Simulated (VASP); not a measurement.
Computed with LDA (Ceperley-Alder, Perdew-Zunger), VASP's LDA PAW potentials (set 64) (plane waves; VASP 6.6.1).

VASP ran on this input.

File KPOINTS:
```
Automatic mesh
0
Gamma
6 6 4
0 0 0
```

### INCAR
```
ALGO=Normal
EDIFF=1E-6
EDIFFG=-0.02
ENCUT=500
IBRION=2
ISIF=3
ISMEAR=0
LASPH=.True.
LCHARG=.False.
LMAXMIX=4
LREAL=.False.
LWAVE=.False.
NELM=100
NSW=40
PREC=Accurate
PSTRESS=100
SIGMA=0.05
SYSTEM=PbI2
```

File POSCAR:
```
PbI2
1
    2.0923358681    -3.6240323403     0.0000000000
    2.0923358681     3.6240323403     0.0000000000
    0.0000000000     0.0000000000     6.5625731226
Pb I
1 2
Direct
  0.0000000000   0.0000000000   0.0000000000
  0.3333330000   0.6666670000   0.2961786727
  0.6666670000   0.3333330000   0.7038213273
```

POTCAR, in this order: Pb_d I (LDA.64 set). Program: vasp_std.

Energy and stress use the plane-wave basis of the starting cell. Unless said otherwise, spin-orbit coupling is left out, though it shifts the bands of the heavy elements here.

### Question
Estimate the energy per atom (σ→0), volume per atom, band gap (on the k-mesh).

### Answer

```
Property                           Value
------------------------  --------------
energy per atom (σ→0)     -3.133 eV/atom
band gap (on the k-mesh)         0.34 eV
volume per atom            30.13 Å³/atom
```

OSZICAR:
```
...
       N       E                     dE             d eps       ncg     rms          rms(c)
DAV:   1    -0.940264307405E+01    0.11864E-01   -0.11015E-01  1016   0.366E+00    0.283E-01
DAV:   2    -0.940080280327E+01    0.18403E-02   -0.53211E-03  1030   0.915E-01    0.136E-01
DAV:   3    -0.940030534879E+01    0.49745E-03   -0.10327E-03  1118   0.436E-01    0.541E-02
DAV:   4    -0.940023975222E+01    0.65597E-04   -0.12475E-04  1276   0.145E-01    0.293E-02
DAV:   5    -0.940023201336E+01    0.77389E-05   -0.17493E-05  1198   0.563E-02    0.103E-02
DAV:   6    -0.940023179696E+01    0.21640E-06   -0.32239E-06   666   0.180E-02
  11 F= -.37586504E+01 E0= -.37586504E+01  d E =-.111827E-02
```

The compound is PbI2 in the 1T layered structure. This run relaxes it under an external pressure of 10 GPa. Symmetry was kept, so distortions that lower it aren't found.
